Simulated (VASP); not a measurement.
Here is a VASP 6.6.1 calculation.

The input INCAR:

```
PREC = Accurate
ENCUT = 520
EDIFF = 1E-6
ISMEAR = 0
SIGMA = 0.1
LREAL = F
LASPH = T
NELM = 100
ALGO = Fast
ISIF = 2
LWAVE = F
LCHARG = F
GGA = PE
NBANDS = 28
```

The input KPOINTS:

```
regular mesh
0
Gamma
  10 10 4
```

The input POSCAR:

```
BaSr2MgH4
1.0
    3.8700071614      0.0000000000      0.0000000000
    0.0000000000      3.8700071614      0.0000000000
    0.0000000000      0.0000000000     12.6200779118
Ba Sr Mg H
1 2 1 4
Direct
    0.0000000000      0.0000000000      0.5000000000
    0.5000000000      0.5000000000      0.7970122074
    0.5000000000      0.5000000000      0.2029877926
    0.0000000000      0.0000000000      0.0000000000
    0.5000000000      0.0000000000      0.9059226539
    0.0000000000      0.5000000000      0.9059226539
    0.5000000000      0.0000000000      0.0940773461
    0.0000000000      0.5000000000      0.0940773461
```

Potentials or basis: VASP PAW PBE potentials, release 64 (Ba_sv, Sr_sv, Mg, H).

Launch:

```console
$ cat potpaw_PBE.64/Ba_sv/POTCAR potpaw_PBE.64/Sr_sv/POTCAR potpaw_PBE.64/Mg/POTCAR potpaw_PBE.64/H/POTCAR > POTCAR
$ mpirun -np 1 vasp_std > vasp.out
```

Problem. What does it give for the pressure?

Solution. 0.0 GPa.

Problem. What does it give for the band gap on the k mesh?

Solution. None (metal or under the smearing width).

Problem. Predict the largest force.

Solution. 0.010 eV/Å.

Forces in eV/Å, atoms in the order of the input:
```
Ba   0.000  0.000  0.000
Sr   0.000  0.000 -0.002
Sr   0.000  0.000  0.002
Mg   0.000  0.000  0.000
H    0.000  0.000  0.010
H    0.000  0.000  0.010
H    0.000  0.000 -0.010
H    0.000  0.000 -0.010
```

The run has no spin-orbit coupling, so splittings on Ba are missing.

Timing: the PBE single point behind this (8 atoms in its input) took 8.5 min of wall time on one MPI rank of Intel Xeon 6975P-C (Granite Rapids). The host was shared, so the time is rough.
